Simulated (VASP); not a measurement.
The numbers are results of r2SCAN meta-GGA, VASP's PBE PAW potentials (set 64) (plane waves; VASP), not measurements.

Gaps are without spin-orbit coupling.

Order these relaxed crystals by band gap, smallest first: InP, F-43m (216); SnF4, I4/mmm (139); RbAu, Pm-3m (221); CdHgSe2, P-4m2 (115).

CdHgSe2, P-4m2 (115) (0.14 eV), RbAu, Pm-3m (221) (0.56 eV), InP, F-43m (216) (1.04 eV), SnF4, I4/mmm (139) (4.04 eV)
